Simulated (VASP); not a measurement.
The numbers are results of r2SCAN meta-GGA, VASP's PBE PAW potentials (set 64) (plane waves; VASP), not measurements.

VASP input:

### INCAR
```
SYSTEM = KF
PREC = Accurate
ENCUT = 530
EDIFF = 1E-6
NELM = 100
ALGO = Normal
LREAL = .FALSE.
LASPH = .TRUE.
ISMEAR = 0
SIGMA = 0.05
METAGGA = R2SCAN
LMIXTAU = .TRUE.
LWAVE = .FALSE.
LCHARG = .FALSE.
IBRION = 2
ISIF = 3
NSW = 60
EDIFFG = -0.01
```

### POSCAR
```
KF
1.0
  0.0000000000   2.6750000000   2.6750000000
  2.6750000000   0.0000000000   2.6750000000
  2.6750000000   2.6750000000   0.0000000000
K F
1 1
direct
  0.0000000000   0.0000000000   0.0000000000
  0.5000000000   0.5000000000   0.5000000000
```

**KPOINTS**
```
K-points
0
Gamma
  8 8 8
0 0 0
```

POTCAR, in this order: K_sv F (PBE.64 set). Program: vasp_std.

Output of the run:

OUTCAR:
```
 ion  position               nearest neighbor table
   1  0.000  0.000  0.000-   2 2.67   2 2.67   2 2.67   2 2.67   2 2.67   2 2.67
   2  0.500  0.500  0.500-   1 2.67   1 2.67   1 2.67   1 2.67   1 2.67   1 2.67
  LATTYP: Found a face centered cubic cell.
 ALAT       =     5.3500000000
 Subroutine PRICEL returns:
 Original cell was already a primitive cell.
 Subroutine GETGRP returns: Found 48 space group operations
The static configuration has the point symmetry O_h .
The dynamic configuration has the point symmetry O_h .
 Subroutine INISYM returns: Found 48 space group operations
 Subroutine IBZKPT returns following result:
 Found     29 irreducible k-points:

 Following reciprocal coordinates:
            Coordinates               Weight
  0.000000  0.000000  0.000000      1.000000
  0.125000  0.000000  0.000000      8.000000
  0.250000  0.000000  0.000000      8.000000
  0.375000  0.000000  0.000000      8.000000
  0.500000  0.000000  0.000000      4.000000
  0.125000  0.125000  0.000000      6.000000
  0.250000  0.125000  0.000000     24.000000
  0.375000  0.125000  0.000000     24.000000
  0.500000  0.125000  0.000000     24.000000
 -0.375000  0.125000  0.000000     24.000000
 -0.250000  0.125000  0.000000     24.000000
 -0.125000  0.125000  0.000000     12.000000
  0.250000  0.250000  0.000000      6.000000
  0.375000  0.250000  0.000000     24.000000
  0.500000  0.250000  0.000000     24.000000
 -0.375000  0.250000  0.000000     24.000000
 -0.250000  0.250000  0.000000     12.000000
  0.375000  0.375000  0.000000      6.000000
  0.500000  0.375000  0.000000     24.000000
 -0.375000  0.375000  0.000000     12.000000
  0.500000  0.500000  0.000000      3.000000
  0.375000  0.250000  0.125000     24.000000
  0.500000  0.250000  0.125000     48.000000
 -0.375000  0.250000  0.125000     24.000000
  0.500000  0.375000  0.125000     24.000000
 -0.375000  0.375000  0.125000     48.000000
 -0.250000  0.375000  0.125000     24.000000
 -0.375000  0.500000  0.125000     12.000000
 -0.250000  0.500000  0.250000      6.000000
   k-points           NKPTS =     29   k-points in BZ     NKDIM =     29   number of bands    NBANDS=     12
   number of dos      NEDOS =    301   number of ions     NIONS =      2
   total plane-waves  NPLWV =  21952
   dimension x,y,z NGX =    28 NGY =   28 NGZ =   28
   dimension x,y,z NGXF=    56 NGYF=   56 NGZF=   56
   ions per type =               1   1
   PREC   = accura    normal or accurate (medium, high low for compatibility)
   ISTART =      0    job   : 0-new  1-cont  2-samecut
   ICHARG =      2    charge: 1-file 2-atom 10-const
   ISPIN  =      1    spin polarized calculation?
   LNONCOLLINEAR =      F non collinear calculations
   LSORBIT =      F    spin-orbit coupling
   INIWAV =      1    electr: 0-lowe 1-rand  2-diag
   ENCUT  =  530.0 eV  38.95 Ry    6.24 a.u.   7.10  7.10  7.10*2*pi/ulx,y,z
   NELM   =    100;   NELMIN=  2; NELMDL= -5     # of ELM steps
   EDIFF  = 0.1E-05   stopping-criterion for ELM
   LREAL  =      F    real-space projection
   NLSPLINE    = F    spline interpolate recip. space projectors
   LMAXMIX     =    2 max onsite mixed and CHGCAR
   VOSKOWN=      0    Vosko Wilk Nusair interpolation
   EDIFFG = -.1E-01   stopping-criterion for IOM
   NSW    =     60    number of steps for IOM
   NBLOCK =      1;   KBLOCK =     60    inner block; outer block
   IBRION =      2    ionic relax: 0-MD 1-quasi-New 2-CG
   NFREE  =      1    steps in history (QN), initial steepest desc. (CG)
   ISIF   =      3    stress and relaxation
   ISYM   =      2    0-nonsym 1-usesym 2-fastsym
   TEIN   =    0.0    initial temperature
   TEBEG  =    0.0;   TEEND  =   0.0 temperature during run
   SMASS  =  -3.00    Nose mass-parameter (am)
...
```

### OSZICAR
```
       N       E                     dE             d eps       ncg     rms          rms(c)
DAV:   1     0.105438007269E+03    0.10544E+03   -0.86994E+03   696   0.134E+03
DAV:   2    -0.162542845479E+02   -0.12169E+03   -0.11128E+03   900   0.352E+02
DAV:   3    -0.207253769043E+02   -0.44711E+01   -0.44454E+01   892   0.624E+01
DAV:   4    -0.208768265643E+02   -0.15145E+00   -0.15129E+00  1040   0.100E+01
DAV:   5    -0.208813278805E+02   -0.45013E-02   -0.45010E-02   908   0.127E+00    0.591E+00
DAV:   6    -0.153503349850E+02    0.55310E+01   -0.28049E+00   976   0.194E+01    0.227E+00
DAV:   7    -0.149076455094E+02    0.44269E+00   -0.79099E-01  1096   0.112E+01    0.177E+00
DAV:   8    -0.160901392183E+02   -0.11825E+01   -0.56732E-01  1024   0.949E+00    0.890E-01
DAV:   9    -0.145730044532E+02    0.15171E+01   -0.33095E-01   704   0.640E+00    0.694E-01
DAV:  10    -0.149778948290E+02   -0.40489E+00   -0.25879E-01   716   0.572E+00    0.204E-01
DAV:  11    -0.150546622354E+02   -0.76767E-01   -0.10215E-02  1096   0.123E+00    0.270E-01
DAV:  12    -0.150356555585E+02    0.19007E-01   -0.34216E-04   856   0.263E-01    0.272E-01
DAV:  13    -0.149720773785E+02    0.63578E-01   -0.31200E-02   704   0.267E+00    0.246E-01
DAV:  14    -0.149714816549E+02    0.59572E-03   -0.46178E-04   904   0.274E-01    0.215E-01
DAV:  15    -0.149719673519E+02   -0.48570E-03   -0.16276E-04   744   0.185E-01    0.210E-01
DAV:  16    -0.149725390396E+02   -0.57169E-03   -0.18216E-03   728   0.502E-01    0.114E-01
DAV:  17    -0.149726719561E+02   -0.13292E-03   -0.77260E-05   904   0.110E-01    0.987E-02
DAV:  18    -0.149726218401E+02    0.50116E-04   -0.11371E-04   776   0.109E-01    0.569E-02
DAV:  19    -0.149726572958E+02   -0.35456E-04   -0.51280E-05   728   0.948E-02    0.279E-02
DAV:  20    -0.149726715526E+02   -0.14257E-04   -0.92231E-06   840   0.302E-02    0.169E-02
DAV:  21    -0.149726773187E+02   -0.57661E-05   -0.35054E-06   780   0.216E-02    0.497E-03
DAV:  22    -0.149726780801E+02   -0.76144E-06   -0.38342E-07   520   0.804E-03
   1 F= -.14972678E+02 E0= -.14972678E+02  d E =-.149727E+02
       N       E                     dE             d eps       ncg     rms          rms(c)
DAV:   1    -0.149910845321E+02   -0.18407E-01   -0.37368E-01   696   0.742E+00    0.984E-01
DAV:   2    -0.149750818428E+02    0.16003E-01   -0.58132E-02   792   0.246E+00    0.255E-01
DAV:   3    -0.149736648052E+02    0.14170E-02   -0.26935E-03   968   0.672E-01    0.120E-01
DAV:   4    -0.149728792277E+02    0.78558E-03   -0.16275E-03  1076   0.509E-01    0.724E-02
DAV:   5    -0.149711775605E+02    0.17017E-02   -0.20510E-03   756   0.639E-01    0.378E-02
DAV:   6    -0.149738018562E+02   -0.26243E-02   -0.99586E-04   712   0.438E-01    0.114E-02
DAV:   7    -0.149736829105E+02    0.11895E-03   -0.79938E-05   732   0.132E-01    0.631E-03
DAV:   8    -0.149737991806E+02   -0.11627E-03   -0.11982E-04   720   0.138E-01    0.696E-03
DAV:   9    -0.149738346935E+02   -0.35513E-04   -0.17034E-05   728   0.531E-02    0.217E-03
DAV:  10    -0.149738356348E+02   -0.94129E-06   -0.46702E-07   656   0.858E-03
   2 F= -.14973836E+02 E0= -.14973836E+02  d E =-.115755E-02
       N       E                     dE             d eps       ncg     rms          rms(c)
DAV:   1    -0.149808150679E+02   -0.69804E-02   -0.14715E-01   704   0.466E+00    0.616E-01
DAV:   2    -0.149745250357E+02    0.62900E-02   -0.22804E-02   792   0.154E+00    0.159E-01
DAV:   3    -0.149739785614E+02    0.54647E-03   -0.10562E-03   960   0.421E-01    0.755E-02
DAV:   4    -0.149736738026E+02    0.30476E-03   -0.63083E-04  1072   0.317E-01    0.459E-02
DAV:   5    -0.149730442143E+02    0.62959E-03   -0.75730E-04   760   0.383E-01    0.238E-02
DAV:   6    -0.149740292457E+02   -0.98503E-03   -0.36011E-04   712   0.256E-01    0.715E-03
DAV:   7    -0.149739866120E+02    0.42634E-04   -0.27113E-05   740   0.779E-02    0.392E-03
DAV:   8    -0.149740262296E+02   -0.39618E-04   -0.49167E-05   720   0.883E-02    0.449E-03
DAV:   9    -0.149740430512E+02   -0.16822E-04   -0.92466E-06   728   0.390E-02    0.125E-03
DAV:  10    -0.149740434957E+02   -0.44443E-06   -0.14516E-07   648   0.497E-03
   3 F= -.14974043E+02 E0= -.14974043E+02  d E =-.136542E-02
```

File OUTCAR:
```
------------------------ aborting loop because EDIFF is reached ----------------------------------------
  FORCE on cell =-STRESS in cart. coord.  units (eV):
  Direction    XX          YY          ZZ          XY          YZ          ZX
  --------------------------------------------------------------------------------------
  Total        0.0000481      0.0000481      0.0000481      0.0000000      0.0000000      0.0000000
  in kB        0.0020480      0.0020480      0.0020480      0.0000000      0.0000000      0.0000000
  external PRESSURE =       0.0020480 kB  Pullay stress =       0.0000000 kB
  volume of cell :       37.60
      direct lattice vectors                 reciprocal lattice vectors
     0.000000000  2.659038575  2.659038575    -0.188037889  0.188037889  0.188037889
     2.659038575 -0.000000000  2.659038575     0.188037889 -0.188037889  0.188037889
     2.659038575  2.659038575  0.000000000     0.188037889  0.188037889 -0.188037889
  FREE ENERGIE OF THE ION-ELECTRON SYSTEM (eV)
  ---------------------------------------------------
  free  energy   TOTEN  =       -14.9740434957 eV

  energy  without entropy=      -14.9740434957  energy(sigma->0) =      -14.97404350

 reached required accuracy - stopping structural energy minimisation
```
(Selected blocks of OUTCAR.)

CONTCAR:
```
KF
   1.00000000000000
     0.0000000000000000    2.6590385746871421    2.6590385746871421
     2.6590385746871421   -0.0000000000000000    2.6590385746871421
     2.6590385746871421    2.6590385746871421    0.0000000000000000
  K               F
     1     1
Direct
     0.0000000000000000    0.0000000000000000    0.0000000000000000
     0.5000000000000000    0.5000000000000000    0.5000000000000000
```

**OUTCAR**
```
 val. band max:       -3.3125835416   @ k =   0.0000   0.0000   0.0000

 cond. band min:       3.5946494987   @ k =   0.0000   0.0000   0.0000


 Fermi energy:        -3.0463933650

 k-point     1 :       0.0000    0.0000    0.0000
  band No.  band energies     occupation
      1     -30.3953      2.00000
      2     -23.1107      2.00000
      3     -12.8703      2.00000
      4     -12.8703      2.00000
      5     -12.8703      2.00000
      6      -3.3126      2.00000
      7      -3.3126      2.00000
      8      -3.3126      2.00000
      9       3.5946      0.00000
     10       8.1800      0.00000
     11       8.1800      0.00000
     12       8.1800      0.00000

 k-point     2 :       0.1250    0.0000    0.0000
  band No.  band energies     occupation
      1     -30.3806      2.00000
      2     -23.1239      2.00000
      3     -12.9122      2.00000
      4     -12.8756      2.00000
      5     -12.8756      2.00000
      6      -3.4479      2.00000
      7      -3.3652      2.00000
      8      -3.3652      2.00000
      9       4.0325      0.00000
     10       7.8792      0.00000
     11       8.3998      0.00000
     12       8.3998      0.00000

 k-point     3 :       0.2500    0.0000    0.0000
  band No.  band energies     occupation
      1     -30.3448      2.00000
      2     -23.1570      2.00000
      3     -13.0126      2.00000
      4     -12.8884      2.00000
      5     -12.8884      2.00000
      6      -3.7389      2.00000
      7      -3.4897      2.00000
      8      -3.4897      2.00000
      9       5.1208      0.00000
     10       7.4787      0.00000
     11       8.9497      0.00000
     12       8.9497      0.00000

 k-point     4 :       0.3750    0.0000    0.0000
  band No.  band energies     occupation
      1     -30.3086      2.00000
      2     -23.1901      2.00000
      3     -13.1117      2.00000
      4     -12.9010      2.00000
      5     -12.9010      2.00000
      6      -3.9937      2.00000
...
```

The compound is KF in the rock salt structure. This run relaxes it. Symmetry was kept, so distortions that lower it aren't found.
